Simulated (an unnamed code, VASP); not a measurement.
# SrO in two plane-wave programs, part 3 of 3

Wanted: the spread between two codes on one cell, functional and k mesh. The cell is taken from a series of runs on this material, whose earlier steps may have relaxed, scaled, displaced or heated it; both programs get it as it stands.

VASP 6.6.1 and the unnamed code.

So far: Set-up; VASP: zone-centre phonons, PBEsol.

## 3. The unnamed code: zone-centre phonons, PBEsol

Level of this step: the unnamed code beside VASP: Kohn-Sham DFT, plane waves, PBEsol (unnamed code).

The unnamed code runs on its default PAW (the set named soft_2) files.

The same cell, functional and mesh now go to the unnamed code, which takes its cutoff from its data sets.

Contents of input.yaml:

```yaml
crystal:
  lattice:
    - [2.4997212407, 2.4997212407, 0.0]
    - [-2.4997212407, 2.4997212407, 0.0]
    - [0.0, 0.0, 28.95997136]
  atoms:
    - { symbol: O, position: [0.5, 0.5, 0.2288282872] }
    - { symbol: O, position: [0.0, 0.0, 0.3091556702] }
    - { symbol: Sr, position: [0.0, 0.0, 0.225048179] }
    - { symbol: Sr, position: [0.5, 0.5, 0.3129357785] }
  periodic: [true, true, false]
kpoints:
  mp_grid: { grid: [8, 8, 1] }
hamiltonian:
  xc: pbesol
scf:
  occupations: { method: fixed }
output:
  eigenvalues: true
phonons:
  method: dfpt
  qmesh: [4, 4, 1]
  temperatures: { t_max: 1000, t_step: 50 }
  qpath:
    path: [[0.0, 0.0, 0.0], [0.0, 0.5, 0.0], [0.5, 0.5, 0.0], [0.0, 0.0, 0.0]]
    npoints: 10
  isolated: true
  non_analytic_term:
    high_frequency_dielectric_tensor: [[1.5582, 0.0, 0.0], [0.0, 1.5582, 0.0], [0.0, 0.0, 1.1686]]
    born_effective_charges:
      - { species: O, tensor: [[-2.5169, 0.0, 0.0], [0.0, -2.5169, 0.0], [0.0, 0.0, -0.511]] }
      - { species: O, tensor: [[-2.5169, 0.0, 0.0], [0.0, -2.5169, 0.0], [0.0, 0.0, -0.511]] }
      - { species: Sr, tensor: [[2.5169, 0.0, 0.0], [0.0, 2.5169, 0.0], [0.0, 0.0, 0.511]] }
      - { species: Sr, tensor: [[2.5169, 0.0, 0.0], [0.0, 2.5169, 0.0], [0.0, 0.0, 0.511]] }
    source: "zone-centre run at this cell"
```

On the command line:

```
$ dft run input.yaml --threads 8 --pin off --max-ram 14336MiB --backend cpu --events-out ev --progress --plain --runs-dir out
```

Numbers of over 12 decimals in the logs are rounded to 6 here.

What it wrote:

```text
Warning: phonons: the dynamical matrix that this run interpolates holds no multipole term above the dipole-dipole one, and a site of this crystal is no centre of inversion, so its interpolated transverse optical and acoustic branches and sound speeds can stay off near Gamma, and the density of states and the thermodynamics with them. What a run solves at a wave vector of phonons.qpoints, Gamma apart, where the deck admits one, is free of this, and under fd what a larger phonons.supercell samples
Warning: crystal.symmetry: narrowed to the stabiliser of the run's FFT grids — unitary ops 16 → 8. A phonons.method: dfpt run fills in the rows of the dynamical matrix that it does not solve by its symmetry operations, which is exact only for operations that map its FFT grids onto themselves: filled in by any other, the frequencies could depend on the order in which like atoms are typed, or, by more than the grids' own error, on where the crystal sits among the grids' points. Excluded: 8 operations. The run can therefore solve more perturbations, solve them on more k-points, or both, and cost more. [rest of the remark cut]
Engine: dft, aarch64-unknown-linux-gnu
Pseudopotentials: kind: paw
Pseudopotential: O, paw, valence charge 6, recommended cutoff 420 eV (normal), O.paw
Pseudopotential: Sr, paw, valence charge 10, recommended cutoff 420 eV (normal), Sr.paw
Functional definition: PBEsol
  exchange = pbesol_x
  correlation = pbesol_c
Crystal: 4 atoms, lattice volume = 361.919 Å³
Basis set: ecut = 420 eV, 7013 PW (Γ), exchange–correlation on 48×48×400 points (8 copies of the dense FFT grid, shifted against one another)
Bands: 20, of which v1, the nominal top of the filled ones, is band 16 counted from 1 (15 counted from 0)
Symmetry: 16 space group operations
k-points: 15 of 64 (irreducible under 8 space group operations)
Non-local potential: O, projectors of the file, l = 0: 2, l = 1: 2, l = 2: 1
Non-local potential: Sr, projectors of the file, l = 0: 3, l = 1: 2, l = 2: 2
PAW form: soft (Blöchl's): semilocal exchange-correlation on the pseudo side does not see the compensation charge
PAW frozen core: O, regenerated for the run's functional, and the local potential with it (the file was generated under x = pbe(κ = 0.804, μ = 0.219515), c = pbe(β = 0.066725))
PAW frozen core: Sr, regenerated for the run's functional, and the local potential with it (the file was generated under x = pbe(κ = 0.804, μ = 0.219515), c = pbe(β = 0.066725))
PAW one-centre angular grid: O, 110 points (default); XC on 64 Gauss nodes
PAW one-centre angular grid: Sr, 110 points (default); XC on 64 Gauss nodes
Initial density: superposition of atomic densities (neutral atoms: chi_scale 0, normalization atom), corrected by the library's trained network
Initial wavefunctions: pseudopotential atomic-orbital guess
Functional: x = pbesol(κ = 0.804, μ = 0.123457), c = pbesol(β = 0.046)
SCF iter   1: F=—  HF=-8111.427354 eV  |F-HF|=—  |Δ(HF+E_count)|=         —  Δρ=5.54e-3  dr2=1.00e-1  ethr=1.77e-3  ⟨swp⟩=8.4  Hψ=1942  notcnv=0  defer=28
preconditioner: auto → Resta (q_TF=auto, 1.821 Å⁻¹)  ε∞=1.6  [insulator: Δε(μ)=2.052 eV  Ē_g=13.193 eV  n_scr=28 (ndim 8)  ℏωp=10.3 eV  f_vac=0.772  ε∞_Penn≈1.6  vacuum switching on, ρ_ref=1.3e-2 e/Å³]
SCF iter   2: F=—  HF=-8111.420947 eV  |F-HF|=—  |Δ(HF+E_count)|=   6.41e-3  Δρ=4.39e-3  dr2=6.33e-2  ethr=3.14e-4  ⟨swp⟩=3.4  Hψ=737  notcnv=0  defer=31
SCF iter   3: F=—  HF=-8111.406997 eV  |F-HF|=—  |Δ(HF+E_count)|=   1.39e-2  Δρ=4.17e-4  dr2=6.36e-4  ethr=1.98e-4  ⟨swp⟩=2.9  Hψ=513  notcnv=0  defer=29
SCF iter   4: F=—  HF=-8111.407669 eV  |F-HF|=—  |Δ(HF+E_count)|=   6.73e-4  Δρ=1.75e-4  dr2=1.15e-4  ethr=1.99e-6  ⟨swp⟩=5.7  Hψ=848  notcnv=0  defer=30
SCF iter   5: F=—  HF=-8111.407702 eV  |F-HF|=—  |Δ(HF+E_count)|=   3.32e-5  Δρ=4.17e-5  dr2=6.57e-6  ethr=3.60e-7  ⟨swp⟩=3.9  Hψ=555  notcnv=0  defer=30
SCF iter   6: F=—  HF=-8111.407703 eV  |F-HF|=—  |Δ(HF+E_count)|=   5.93e-7  Δρ=1.62e-5  dr2=9.34e-7  ethr=2.05e-8  ⟨swp⟩=3.1  Hψ=664  notcnv=0  defer=30
SCF iter   7: F=—  HF=-8111.407651 eV  |F-HF|=—  |Δ(HF+E_count)|=   5.17e-5  Δρ=1.61e-6  dr2=7.81e-9  ethr=2.92e-9  ⟨swp⟩=3.5  Hψ=711  notcnv=0  defer=30
SCF iter   8: F=—  HF=-8111.407651 eV  |F-HF|=—  |Δ(HF+E_count)|=   2.26e-9  Δρ=6.23e-7  dr2=1.42e-9  ethr=2.44e-11  ⟨swp⟩=3.3  Hψ=674  notcnv=0  defer=30
SCF iter   9: F=—  HF=-8111.407651 eV  |F-HF|=—  |Δ(HF+E_count)|=  3.47e-10  Δρ=8.77e-8  dr2=3.16e-11  ethr=4.44e-12  ⟨swp⟩=2.2  Hψ=560  notcnv=0  defer=30
SCF iter  10: F=-8111.407651 eV  HF=-8111.407651 eV  |F-HF|=4.55e-12  |Δ(HF+E_count)|=  3.64e-12  Δρ=1.23e-8  dr2=3.12e-13  ethr=1.00e-12  ⟨swp⟩=23.2  Hψ=3575  notcnv=0
SCF 1 converged in 10 iterations: F = -8111.407651 eV  dr2 = 3.12e-13
  greatest PAW one-centre occupation: 0.987 electrons in one spin orbital (limit 2), on the Sr atom at site 3 (counted from 0), in its partial waves of l = 0
NSCF: frozen V_eff on 15 k-points
NSCF: frozen V_eff on 21 k-points
DFPT response loops at q = (0, 0, 0) (fractional): preconditioner auto → none (the input reference at scf.mixing.eps_inf says where Resta's filter doesn't serve); β = 0.50; Broyden in place of MSR1
NSCF: frozen V_eff on 128 k-points
DFPT response loops at q = (0, 0.25, 0) (fractional): mixed as the last ones told, above
NSCF: frozen V_eff on 68 k-points
DFPT response loops at q = (0, -0.5, 0) (fractional): mixed as the last ones told, above
NSCF: frozen V_eff on 72 k-points
DFPT response loops at q = (0.25, 0.25, 0) (fractional): mixed as the last ones told, above
NSCF: frozen V_eff on 128 k-points
DFPT response loops at q = (0.25, -0.5, 0) (fractional): mixed as the last ones told, above
NSCF: frozen V_eff on 42 k-points
DFPT response loops at q = (-0.5, -0.5, 0) (fractional): mixed as the last ones told, above
SCF converged after 10 iterations
Free energy (F): -8111.407651 eV
Harris-Foulkes:  -8111.407651 eV  (|F-HF|=4.55e-12)
Internal energy: -8111.407651 eV  (E = F + TS)
E sigma→0 (E₀):  -8111.407651 eV
Fermi energy:    -3.316224 eV
--- Per-component energies (eV) ---
  E_band       = -478.980432
  E_kinetic    = 844.396558
  E_local      = -44234.926485  (includes V_loc(G=0)·N_el)
  E_nonlocal   = 503.463063
  E_hartree    = 21538.199930
  E_xc         = -492.589879
  E_vxc        = -514.695881  (∫ρ·V_xc dr)
  E_paw        = -5592.853429  (= ΣΔE_a)
  E_vpaw       = -153.622357  (= ΣTr[D̂ρ^β])
  E_aug_tail   = 0.004801  (compensation charges beyond the density's cutoff)
  E_ewald      = 19322.558519
  E_core_change = 0.339271  (= ΣΔE_core)
  E_smearing   = -0.000000  (= −TS)
  E_closure    = -0.000000  (closes the sum)
  Σ components = -8111.407651   (vs F -8111.407651, Δ=0.00e0)
--- Band table (eV; the first three rows and the last of 15) ---
  k-point 0: bands = [... 12 lower, -3.4511, -3.4511, -3.3162, -3.3162, -1.1519 (-1.1521°), -0.6235 (-0.6255°), 0.2892, 0.3552]
  k-point 1: bands = [... 12 lower, -3.6903, -3.6902, -3.6272, -3.5221, -0.9393 (-0.9396°), -0.4574 (-0.4593°), 0.5534, 0.7006]
  k-point 2: bands = [... 12 lower, -4.2124, -4.0246, -4.0092, -3.9730, -0.3795 (-0.3797°), 0.0385 (0.0372°), 1.1225, 1.2431]
  k-point 14: bands = [... 12 lower, -3.7822, -3.7822, -3.3912, -3.3912, 0.9260, 0.9260, 2.9962, 2.9962]
  ° read free of the cell's end (the report's vacuum.weakly_bound_levels)
--- Phonons (Γ-DFPT): 8 representative perturbations + reference (Σ response iterations 37) ---
  ASR residual: 7.856e-5 → 0.000e0 eV/Å²; symmetrization residual: 2.828e-6 eV/Å²
  The last average, over the group as it would stand without the narrowing to the FFT grids, took up to 8.452e-6 eV/Å² of the zone centre's force constants
  ASR residual per site (eV/Å²): 2.99e-5 7.41e-5 7.86e-5 6.16e-5
  Γ frequencies (cm⁻¹): 0.00 0.00 0.00 107.76 107.76 176.69 249.53 249.53 259.04 259.04 309.23 413.10
--- Phonons (arbitrary-q DFPT): 6 irreducible q on the 4×4×1 mesh ---
  q = [0.0000, 0.0000, 0.0000] (star 1, of the zone-centre solve; hermiticity 5.94e-7, symmetrization 5.58e-14, taken by the last average 8.87e-7): -0.00 -0.00 0.00 107.76 107.76 176.69 249.53 249.53 259.04 259.04 309.23 413.10
  q = [0.0000, 0.2500, 0.0000] (star 4, 8 solved perturbations in 416 linear systems a pass and spin channel, the states on 64 of 64 k-point pairs; hermiticity 3.61e-7, symmetrization 2.21e-10, taken by the last average 1.11e-6): 50.41 76.30 115.04 125.51 173.26 176.29 263.95 276.39 282.23 284.05 413.82 450.53
  q = [0.0000, -0.5000, 0.0000] (star 2, 8 solved perturbations in 236 linear systems a pass and spin channel, the states on 34 of 64 k-point pairs; hermiticity 4.89e-7, symmetrization 9.66e-9, taken by the last average 9.13e-7): 107.93 107.93 110.81 110.81 214.05 214.05 266.72 266.72 303.23 303.23 438.89 438.89
  q = [0.2500, 0.2500, 0.0000] (star 4, 12 solved perturbations on 36 of 64 k-point pairs; hermiticity 3.59e-7, symmetrization 1.95e-10, taken by the last average 8.31e-7): 64.36 107.35 135.83 159.46 163.84 181.03 261.27 268.57 272.84 295.12 391.18 420.42
  q = [0.2500, -0.5000, 0.0000] (star 4, 8 solved perturbations in 416 linear systems a pass and spin channel, the states on 64 of 64 k-point pairs; hermiticity 3.78e-7, symmetrization 1.76e-9, taken by the last average 8.76e-7): 105.62 105.62 140.93 140.93 198.46 198.46 253.76 253.76 299.16 299.16 383.35 383.35
  q = [-0.5000, -0.5000, 0.0000] (star 1, 8 solved perturbations in 144 linear systems a pass and spin channel, the states on 21 of 64 k-point pairs; hermiticity 8.08e-7, symmetrization 1.21e-9, taken by the last average 8.68e-7): 105.09 105.09 148.51 148.51 192.41 192.41 254.73 254.73 280.08 280.08 316.01 316.01
  sum rule: each row above includes the acoustic sum rule's correction from the zone centre's row sums; it moved no ω² by more than (1.12 cm⁻¹)²
  mesh force constants: q→R imaginary residual 2.21e-18; ASR residual 7.856e-5 → 0.000e0 eV/Å²; symmetrization residual 6.217e-15 eV/Å²
  interpolated dispersion: 31 rows × 12 modes
  density of states and harmonic sums: on the 20×20×1 q-mesh, interpolated from the force constants of a 4×4×1 supercell (with the dipole–dipole term of supplied tensors)
  largest difference from the sums on the solved wave vectors: F 5.19e-2 eV, S 6.75e-5 and C_V 1.54e-5 eV/K
  zero-point energy: 0.168067 eV/cell   skipped modes (ω ≤ 0): 3   left out of the sums: 6.25e-4 of the cell's modes: C_V's classical limit lies that fraction below 3 k_B per atom; for a crystal, a wire or a layer, F and S can be off by more, and a phonons.interpolated_qmesh denser along its periods is the remedy for the sampling
```

The job ended after 3.1 min (8 threads of Arm Neoverse V1, shared host; peak memory 1.7 GiB).

## 4. Differences

Known differences besides the potentials themselves: fixed occupations in the unnamed code, narrow Gaussian smearing in VASP; the unnamed code cuts the interaction across the vacuum, VASP repeats the sheet without a dipole correction; VASP's run holds the zone centre alone; the cutoff is 420 eV in the unnamed code and 600 eV in VASP; the unnamed code makes its cores anew for this functional, VASP keeps those of its PBE data sets. Total energies have different zeros and are not compared.

The two programs side by side:

| quantity | unnamed code | VASP | difference |
| --- | --- | --- | --- |
| optical mode 1 to 2 (cm⁻¹) | 107.8 | 108.3 | -0.52 % |
| optical mode 3 (cm⁻¹) | 176.7 | 179.8 | -1.74 % |
| optical mode 4 to 5 (cm⁻¹) | 249.5 | 259.4 | -3.81 % |
| optical mode 6 to 7 (cm⁻¹) | 259.0 | 269.4 | -3.83 % |
| optical mode 8 (cm⁻¹) | 309.2 | 311.5 | -0.73 % |
| optical mode 9 (cm⁻¹) | 413.1 | 407.8 | +1.30 % |

Modes are paired by rising frequency, not by their patterns, so a pair may set unlike modes beside each other; they are those without the splitting of longitudinal modes. Where the cell holds vacuum, a pressure given here is an average over it and none of the material.

## 5. What came out

* r.m.s. difference of the optical zone-centre modes, each program's sorted by frequency (zone-centre phonons, PBEsol): 7.1 cm⁻¹
* difference in optical mode 6 to 7 (zone-centre phonons, PBEsol): -3.8 %

The r.m.s. difference of the optical zone-centre modes, each program's sorted by frequency is 7.1 cm⁻¹ (zone-centre phonons, PBEsol). Among the rows given in per cent, the largest difference of the zone-centre phonons, PBEsol pair is in optical mode 6 to 7, -3.8 %. How closely two codes agree says nothing of how well the functional describes the real material.

[Lines on the potential files, build, host, timing and source positions are cut from VASP's logs without a mark.]

[Logs are printed without paths, hosts, clocks, repeated set-up lines and the standing remarks that a program may print on its own settings, such as how far it seeks lower states.]

[Hosts, paths, dates, database ids (printed as entryN), source tags and the programs' standing remarks are cut or masked in the printed files.]

[VASP runs that did not converge can be left out without a line of their own.]
